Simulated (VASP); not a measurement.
# MnSe (rocksalt type) (Fm-3m) in VASP: further runs

Runs on MnSe (rocksalt type). Level: PBEsol. Tasks: single point.

Everything below comes from runs of VASP 6.6.1. Logs are shortened: lines on timing, memory, paths and dates and some standing lists are left out, and cuts for length are marked.

## Step 1: The cell of the first run

Symmetry: Fm-3m, No. 225, cubic system. Conventional cell: a = 4.770 Å, b = 4.770 Å, c = 4.770 Å, α = 90.00°, β = 90.00°, γ = 90.00°. Mn (site symmetry m-3m) has 6 Se at 2.38 Å within 3.2 Å. Within 3.2 Å of Se (site symmetry m-3m) lie 6 Mn at 2.38 Å.

## Step 2: Single point, PBEsol, collinear spin, ferromagnetic start (13.56 Å³/atom)

The input, INCAR:

```
  PREC = Accurate
  ENCUT = 520
  EDIFF = 1E-6
  ISMEAR = -1
  SIGMA = 0.1
  LREAL = F
  LASPH = T
  NELM = 150
  ALGO = Normal
  ISIF = 2
  LWAVE = F
  LCHARG = F
  ISPIN = 2
  MAGMOM = 3 0
  LORBIT = 11
  LMAXMIX = 4
  GGA = PS
  NBANDS = 20
```

The input, KPOINTS:

```
Automatic mesh
0
Gamma
  15 15 15
```

The input, POSCAR:

```
MnSe
1.0
    0.0000000000      2.3848884520      2.3848884520
    2.3848884520      0.0000000000      2.3848884520
    2.3848884520      2.3848884520      0.0000000000
Mn Se
1 1
Direct
    0.0000000000      0.0000000000      0.0000000000
    0.5000000000      0.5000000000      0.5000000000
```

Potentials or basis: VASP PAW PBE potentials, release 64 (Mn_pv, Se).

The run is started by

```
$ cat potpaw_PBE.64/Mn_pv/POTCAR potpaw_PBE.64/Se/POTCAR > POTCAR
$ mpirun -np 1 vasp_std > vasp.out
```

OUTCAR:

```text
PREC = Accurate
   ENCUT = 520
   EDIFF = 1E-6
   ISMEAR = -1
   LREAL = F
   LASPH = T
   NELM = 150
   ISIF = 2
   ISPIN = 2
   LORBIT = 11
   GGA = PS

 ion  position               nearest neighbor table
   1  0.000  0.000  0.000-   2 2.38   2 2.38   2 2.38   2 2.38   2 2.38   2 2.38
   2  0.500  0.500  0.500-   1 2.38   1 2.38   1 2.38   1 2.38   1 2.38   1 2.38

  LATTYP: Found a face centered cubic cell.
 ALAT       =     4.7697769040

  Lattice vectors:

 A1 = (   0.0000000000,   2.3848884520,   2.3848884520)
 A2 = (   2.3848884520,   0.0000000000,   2.3848884520)
 A3 = (   2.3848884520,   2.3848884520,   0.0000000000)

Analysis of symmetry for initial positions (statically):
=====================================================================
 Subroutine PRICEL returns:
 Original cell was already a primitive cell.

 Routine SETGRP: Setting up the symmetry group for a
 face centered cubic supercell.

 Subroutine GETGRP returns: Found 48 space group operations
 (whereof 48 operations were pure point group operations)
 out of a pool of 48 trial point group operations.

The static configuration has the point symmetry O_h .

Analysis of symmetry for dynamics (positions and initial velocities):
=====================================================================
 Subroutine PRICEL returns:
 Original cell was already a primitive cell.

 Routine SETGRP: Setting up the symmetry group for a
 face centered cubic supercell.

 Subroutine GETGRP returns: Found 48 space group operations
 (whereof 48 operations were pure point group operations)
 out of a pool of 48 trial point group operations.

The dynamic configuration has the point symmetry O_h .

Analysis of structural, dynamic, and magnetic symmetry:
=====================================================================
 Subroutine PRICEL returns:
 Original cell was already a primitive cell.

 Routine SETGRP: Setting up the symmetry group for a
 face centered cubic supercell.

 Subroutine GETGRP returns: Found 48 space group operations
 (whereof 48 operations were pure point group operations)
 out of a pool of 48 trial point group operations.

The overall configuration has the point symmetry O_h .

 Subroutine INISYM returns: Found 48 space group operations
 (whereof 48 operations are pure point group operations),
 and found     1 'primitive' translations

----------------------------------------------------------------------------------------

                                     Primitive cell

  volume of cell :      27.1290

  direct lattice vectors                    reciprocal lattice vectors
     0.000000000  2.384888452  2.384888452    -0.209653411  0.209653411  0.209653411
     2.384888452  0.000000000  2.384888452     0.209653411 -0.209653411  0.209653411
     2.384888452  2.384888452  0.000000000     0.209653411  0.209653411 -0.209653411

  length of vectors
     3.372741594  3.372741594  3.372741594     0.363130361  0.363130361  0.363130361

  position of ions in fractional coordinates (direct lattice)
     0.000000000  0.000000000  0.000000000
     0.500000000  0.500000000  0.500000000

  ion indices of the primitive-cell ions
   primitive index   ion index
                 1           1
                 2           2

----------------------------------------------------------------------------------------

 KPOINTS: Automatic mesh

Automatic generation of k-mesh.
 Grid dimensions read from file:
 generate k-points for:   15   15   15

 Generating k-lattice:

  Cartesian coordinates                     Fractional coordinates (reciprocal lattice)
    -0.013976894  0.013976894  0.013976894     0.066666667  0.000000000  0.000000000
     0.013976894 -0.013976894  0.013976894     0.000000000  0.066666667  0.000000000
     0.013976894  0.013976894 -0.013976894     0.000000000  0.000000000  0.066666667

  Length of vectors
     0.024208691  0.024208691  0.024208691

  Shift w.r.t. Gamma in fractional coordinates (k-lattice)
     0.000000000  0.000000000  0.000000000

 Subroutine IBZKPT returns following result:
 ===========================================

 Found    120 irreducible k-points:

 Following reciprocal coordinates:
            Coordinates               Weight
  0.000000  0.000000  0.000000      1.000000
  0.066667  0.000000  0.000000      8.000000
  0.133333  0.000000  0.000000      8.000000
  0.200000  0.000000  0.000000      8.000000
  0.266667  0.000000  0.000000      8.000000
  0.333333  0.000000  0.000000      8.000000
[... 16 lines left out ...]
  0.133333  0.133333  0.000000      6.000000
  0.200000  0.133333  0.000000     24.000000
 [... further k-points ...]
   k-points           NKPTS =    120   k-points in BZ     NKDIM =    120   number of bands    NBANDS=     20
   number of dos      NEDOS =    301   number of ions     NIONS =      2
   total plane-waves  NPLWV =  21952
   dimension x,y,z NGX =    28 NGY =   28 NGZ =   28
   dimension x,y,z NGXF=    56 NGYF=   56 NGZF=   56
   ions per type =               1   1
   NGX,Y,Z   is equivalent  to a cutoff of  13.80, 13.80, 13.80 a.u.
   NGXF,Y,Z  is equivalent  to a cutoff of  27.60, 27.60, 27.60 a.u.
 SYSTEM =  unknown system
   PREC   = accura    normal or accurate (medium, high low for compatibility)
   ISTART =      0    job   : 0-new  1-cont  2-samecut
   ICHARG =      2    charge: 1-file 2-atom 10-const
   ISPIN  =      2    spin polarized calculation?
   LNONCOLLINEAR =      F non collinear calculations
   LSORBIT =      F    spin-orbit coupling
   LASPH  =      T    aspherical Exc in radial PAW
   ENCUT  =  520.0 eV  38.22 Ry    6.18 a.u.   6.27  6.27  6.27*2*pi/ulx,y,z
   NELM   =    150;   NELMIN=  2; NELMDL= -5     # of ELM steps
   EDIFF  = 0.1E-05   stopping-criterion for ELM
   LREAL  =      F    real-space projection
   EDIFFG = 0.1E-04   stopping-criterion for IOM
   NSW    =      0    number of steps for IOM
   IBRION =     -1    ionic relax: 0-MD 1-quasi-New 2-CG
   NFREE  =      0    steps in history (QN), initial steepest desc. (CG)
   ISIF   =      2    stress and relaxation
   ISYM   =      2    0-nonsym 1-usesym 2-fastsym
   POTIM  = 0.5000    time-step for ionic-motion
   TEBEG  =    0.0;   TEEND  =   0.0 temperature during run
   PSTRESS=    0.0 pullay stress
   NELECT =      19.0000    total number of electrons
   NUPDOWN=      -1.0000    fix difference up-down
   EMIN   =  10.00;   EMAX   =-10.00  energy-range for DOS
   EFERMI =   0.00;   METHOD = LEGACY
   ISMEAR =    -1;   SIGMA  =   0.10  broadening in eV -4-tet -1-fermi 0-gaus
   EFERMI_NEDOS =   21; number of points for ismear=-14 and -15
   IALGO  =     38    algorithm
   IMIX   =      4    mixing-type and parameters
     AMIX     =   0.40;   BMIX     =  1.00
     AMIX_MAG =   1.60;   BMIX_MAG =  1.00
  volume/ion in A,a.u.               =      13.56        91.54
  Fermi-wavevector in a.u.,A,eV,Ry     =   1.453833  2.747347 28.757701  2.113631
  Thomas-Fermi vector in A             =   2.571054
   LORBIT       =     11    0 simple, 1 ext, 2 COOP (PROOUT), +10 PAW based schemes
   GGA     = PS    functional components
   LHFCALC =     F    Hartree Fock is set to
   AEXX    =    0.0000 exact exchange contribution
   IVDW    =     0    specifies the selected vdW correction
   LEPSILON=     F    determine dielectric tensor
   LRPA    =     F    only Hartree local field effects (RPA)
 spin polarized calculation
  energy-cutoff  :      520.00
  volume of cell :       27.13
 maximum number of plane-waves:       745
 NGX is ok and might be reduce to    28
   NGX = 13   NGY = 13   NGZ = 13

 number of electron      19.0000002 magnetization       3.1349629

 Free energy of the ion-electron system (eV)
  ---------------------------------------------------
  ext. energy  EPLUGINS =         0.00000000
  ---------------------------------------------------
  free energy    TOTEN  =       -13.40355954 eV

  energy without entropy =      -13.34820808  energy(sigma->0) =      -13.37588381

 E-fermi :  10.0038     XC(G=0): -12.5328

 val. band max:        9.9995138645   @ k =   0.3333   0.3333   0.0000
 cond. band min:      10.0183429551   @ k =   0.4667   0.3333   0.0667
 fundamental gap:      0.0188290906
 Fermi energy:        10.0038271408

 spin component 1

 k-point     1 :       0.0000    0.0000    0.0000
  band No.  band energies     occupation
      1     -39.5843      1.00000
      2     -39.5843      1.00000
      3     -39.5843      1.00000
      4      -7.3048      1.00000
      5       6.7340      1.00000
      6       6.7340      1.00000
[... 12 lines left out ...]
     19      24.3610      0.00000
     20      24.3610      0.00000

 k-point     2 :       0.0667    0.0000    0.0000
  band No.  band energies     occupation
      1     -39.5858      1.00000
      2     -39.5844      1.00000
      3     -39.5844      1.00000
      4      -7.2327      1.00000
      5       6.5101      1.00000
      6       6.6304      1.00000
[... 498 lines left out ...]
 k-point    24 :       0.2000    0.1333    0.0000
  band No.  band energies     occupation
      1     -39.5936      1.00000
      2     -39.5874      1.00000
      3     -39.5869      1.00000
      4      -6.6887      1.00000
      5       4.5919      1.00000
      6       5.8864      1.00000
[... 12 lines left out ...]
     19      24.5364      0.00000
     20      26.4402      0.00000

 [... further k-points ...]

 spin component 2

 k-point     1 :       0.0000    0.0000    0.0000
  band No.  band energies     occupation
      1     -36.5463      1.00000
      2     -36.5463      1.00000
      3     -36.5462      1.00000
      4      -7.0977      1.00000
      5       8.8541      0.99999
      6       8.8541      0.99999
[... 12 lines left out ...]
     19      25.3913      0.00000
     20      25.3913      0.00000

 k-point     2 :       0.0667    0.0000    0.0000
  band No.  band energies     occupation
      1     -36.5482      1.00000
      2     -36.5464      1.00000
      3     -36.5464      1.00000
      4      -7.0265      1.00000
      5       7.9753      1.00000
      6       8.1811      1.00000
[... 498 lines left out ...]
 k-point    24 :       0.2000    0.1333    0.0000
  band No.  band energies     occupation
      1     -36.5576      1.00000
      2     -36.5500      1.00000
      3     -36.5494      1.00000
      4      -6.4896      1.00000
      5       5.4250      1.00000
      6       6.9903      1.00000
[... 12 lines left out ...]
     19      25.4055      0.00000
     20      27.4279      0.00000

 [... further k-points ...]
[... 5 lines left out ...]
  --------------------------------------------------------------------------------------
  -------------------------------------------------------------------------------------
  Total        5.1547748      5.1547748      5.1547748      0.0000000     -0.0000000     -0.0000000
  in kB      304.4290356    304.4290356    304.4290356      0.0000000     -0.0000000     -0.0000000
  external PRESSURE =     304.4290356 kB  Pullay stress =       0.0000000 kB

 VOLUME and BASIS-vectors are now :
 -----------------------------------------------------------------------------
  energy-cutoff  :      520.00
  volume of cell :       27.13
      direct lattice vectors                 reciprocal lattice vectors
     0.000000000  2.384888452  2.384888452    -0.209653411  0.209653411  0.209653411
     2.384888452  0.000000000  2.384888452     0.209653411 -0.209653411  0.209653411
     2.384888452  2.384888452  0.000000000     0.209653411  0.209653411 -0.209653411

 POSITION                                       TOTAL-FORCE (eV/Angst)
 -----------------------------------------------------------------------------------
      0.00000      0.00000      0.00000        -0.000000      0.000000     -0.000000
      2.38489      2.38489      2.38489         0.000000      0.000000      0.000000
 -----------------------------------------------------------------------------------
    total drift:                               -0.000000      0.000000      0.000000

  FREE ENERGIE OF THE ION-ELECTRON SYSTEM (eV)
  ---------------------------------------------------
  free  energy   TOTEN  =       -13.4035595415 eV

  energy  without entropy=      -13.3482080776  energy(sigma->0) =      -13.37588381

 total charge

# of ion       s       p       d       tot
------------------------------------------
    1        0.311   6.298   5.281  11.890
    2        1.444   2.497   0.132   4.073
--------------------------------------------------
tot          1.755   8.795   5.413  15.963

 magnetization (x)

# of ion       s       p       d       tot
------------------------------------------
    1        0.059   0.043   2.862   2.965
    2        0.016   0.005   0.022   0.043
--------------------------------------------------
tot          0.076   0.048   2.884   3.008
```

Run time: 2.3 min. Hardware: 1 thread of Oxide Virtual Turin-like, shared host; peak memory 0.21 GiB.

What came out:

| Quantity | Value |
| --- | --- |
| Free energy | -13.4036 eV |
| Pressure | 30.4 GPa |
| Net moment | 3.13 μB per cell |
| Site moments | Mn +2.96; Se +0.04 μB |
| Valence electrons inside the program's atomic spheres | Mn 11.89; Se 4.07 |

Levels at points of the mesh, in eV from the Fermi level:
Spin up:
| k point | band 9 | band 10 | band 11 | band 12 | band 13 | band 14 |
| --- | --- | --- | --- | --- | --- | --- |
| (0.00, 0.00, 0.00) | -2.98 | -1.31 | -1.31 | -1.31 | 5.04 | 9.74 |
Spin down:
```
           k point  band 4  band 5  band 6  band 7  band 8  band 9  band 10  band 11  band 12  band 13
(0.00, 0.00, 0.00)  -17.10   -1.15   -1.15   -1.15   -0.93   -0.93    -0.93    -0.72    -0.72     5.56
```

Caveat: the cell stands under pressure; the PAW data sets were made with another functional, which shifts forces and pressure a little; a cell with one magnetic atom can't hold antiferromagnetic order, which such compounds often take; semilocal functionals often make such compounds metallic where correlation or magnetic order opens a gap, which also shifts bond lengths.

## Step 3: Single point, PBEsol, collinear spin, ferromagnetic start

The input, INCAR:

```
ALGO     = Normal         # electronic algorithm
EDIFF    = 1E-7           # SCF threshold, eV
ENCUT    = 520            # plane-wave cutoff, eV
GGA      = PS             # functional
ISIF     = 2              # what is computed and relaxed
ISMEAR   = -1             # smearing method
ISPIN    = 2              # spin polarisation
LASPH    = T              # aspherical terms in the spheres
LCHARG   = T              # write CHGCAR
LELF     = T              # ELF
LMAXMIX  = 4              # l up to which the mixer works
LORBIT   = 11             # projections on sites
LREAL    = F              # projectors in reciprocal space
LVHAR    = T            
LWAVE    = F              # write WAVECAR
MAGMOM   = 3 0            # initial moments
NBANDS   = 20             # bands
NELM     = 150            # most SCF steps
PREC     = Accurate       # precision mode
SIGMA    = 0.1            # smearing width, eV
```

The input, KPOINTS:

```
k-points
0
Gamma
  15 15 15
```

The input, POSCAR:

```
MnSe
1.0
    0.0000000000      2.3845988814      2.3845988814
    2.3845988814      0.0000000000      2.3845988814
    2.3845988814      2.3845988814      0.0000000000
Mn Se
1 1
Direct
    0.0000000000      0.0000000000      0.0000000000
    0.5000000000      0.5000000000      0.5000000000
```

Potentials or basis: VASP PAW PBE potentials, release 64 (Mn_pv, Se).

The run is started by

```
$ cat potpaw_PBE.64/Mn_pv/POTCAR potpaw_PBE.64/Se/POTCAR > POTCAR
$ mpirun -np 1 vasp_std > vasp.out
```

It took 2.8 min on 1 thread of Oxide Virtual Turin-like, shared host; peak memory 0.21 GiB.

Results (log left out):

```yaml
Free_energy: -13.4017 eV
Pressure: 30.5 GPa
Net_moment: 3.13 μB per cell
Site_moments: Mn +2.96; Se +0.04 μB
Valence_electrons_inside_the_program's_atomic_spheres: Mn 11.89; Se 4.07
```

Levels at points of the mesh, in eV from the Fermi level:
Spin up:
| k point | band 8 | band 9 | band 10 | band 11 | band 12 | band 13 | band 14 | band 15 |
| --- | --- | --- | --- | --- | --- | --- | --- | --- |
| (0.00, 0.00, 0.00) | -2.98 | -2.98 | -1.31 | -1.31 | -1.31 | 5.05 | 9.74 | 10.07 |
Spin down:
```tsv
k point	band 6	band 7	band 8	band 9	band 10	band 11
(0.00, 0.00, 0.00)	-1.15	-1.15	-0.93	-0.93	-0.93	-0.72
```

Caveat: the cell stands under pressure; the PAW data sets were made with another functional, which shifts forces and pressure a little; a cell with one magnetic atom can't hold antiferromagnetic order, which such compounds often take; semilocal functionals often make such compounds metallic where correlation or magnetic order opens a gap, which also shifts bond lengths. With open d or f shells a metallic result of PBEsol can be an artefact of self-interaction; +U or a hybrid may open a gap.

## Step 4: Single point, PBEsol, collinear spin, ferromagnetic start

This run uses another cell than the first one, of 17.99 Å³/atom.

The input, INCAR:

```
  PREC = Accurate
  ENCUT = 520
  EDIFF = 1E-6
  ISMEAR = -1
  SIGMA = 0.1
  LREAL = F
  LASPH = T
  NELM = 150
  ALGO = Normal
  ISIF = 2
  LWAVE = F
  LCHARG = F
  ISPIN = 2
  MAGMOM = 3 0
  LORBIT = 11
  LMAXMIX = 4
  GGA = PS
  NBANDS = 20
```

The input, KPOINTS:

```
Automatic mesh
0
Gamma
  14 14 14
```

The input, POSCAR:

```
MnSe
1.0
    0.0000000000      2.6202594064      2.6202594064
    2.6202594064      0.0000000000      2.6202594064
    2.6202594064      2.6202594064      0.0000000000
Mn Se
1 1
Direct
    0.0000000000      0.0000000000      0.0000000000
    0.5000000000      0.5000000000      0.5000000000
```

The run is started by

```
$ cat potpaw_PBE.64/Mn_pv/POTCAR potpaw_PBE.64/Se/POTCAR > POTCAR
$ mpirun -np 1 vasp_std > vasp.out
```

Run time: 2.3 min. Hardware: 1 thread of Oxide Virtual Turin-like, shared host; peak memory 0.22 GiB.

The run converged. Its results:

```yaml
Free_energy: -14.0700 eV
Pressure: 0.2 GPa
Net_moment: 4.35 μB per cell
Site_moments: Mn +3.98; Se +0.07 μB
Valence_electrons_inside_the_program's_atomic_spheres: Mn 11.43; Se 3.90
```

Levels at points of the mesh, in eV from the Fermi level:
Spin up:
```tsv
k point	band 9	band 10	band 11	band 12	band 13	band 14	band 15	band 16
(0.00, 0.00, 0.00)	-3.27	-1.53	-1.53	-1.53	1.84	8.60	8.60	8.60
(0.50, 0.00, 0.00)	-2.82	-2.45	0.88	0.88	2.55	5.11	5.11	9.12
(0.50, 0.50, 0.00)	-3.01	-2.67	-2.67	-2.17	0.52	5.16	11.36	12.29
```
Spin down:
```csv
k point,band 3,band 4,band 5,band 6,band 7,band 8,band 9,band 10,band 11,band 12
"(0.00, 0.00, 0.00)",-46.24,-15.05,-1.34,-1.34,-1.34,-0.04,-0.04,-0.04,0.09,0.09
"(0.50, 0.00, 0.00)",-46.24,-13.65,-6.89,-3.44,-3.44,0.94,0.94,1.15,3.01,3.34
"(0.50, 0.50, 0.00)",-46.24,-13.46,-6.00,-3.25,-3.25,-1.22,0.52,1.21,1.21,1.29
```

Caveat: the PAW data sets were made with another functional, which shifts forces and pressure a little; a cell with one magnetic atom can't hold antiferromagnetic order, which such compounds often take; semilocal functionals often make such compounds metallic where correlation or magnetic order opens a gap, which also shifts bond lengths.

## Step 5: Summary

```tsv
cell	k mesh	gap on the mesh (eV)	pressure (GPa)	moment (μB)
a = 3.373 Å, angles 60.0°, 2 atoms	15 × 15 × 15	none	30.4	3.13
a = 3.372 Å, angles 60.0°, 2 atoms	15 × 15 × 15	none	30.5	3.13
a = 3.706 Å, angles 60.0°, 2 atoms	14 × 14 × 14	none	0.2	4.35
```

Alike in all rows: task single point; level PBEsol; potentials or basis VASP PAW PBE potentials, release 64 (Mn_pv, Se); spin collinear, ferromagnetic start; cutoff (eV) 520; smearing fermi-dirac 0.1 eV.

Caveats: the PAW data sets were made with another functional, which shifts forces and pressure a little; a cell with one magnetic atom can't hold antiferromagnetic order, which such compounds often take; semilocal functionals often make such compounds metallic where correlation or magnetic order opens a gap, which also shifts bond lengths; the cell stands under pressure (at least some runs).

Absolute energies hang on the potentials; compare differences alone.
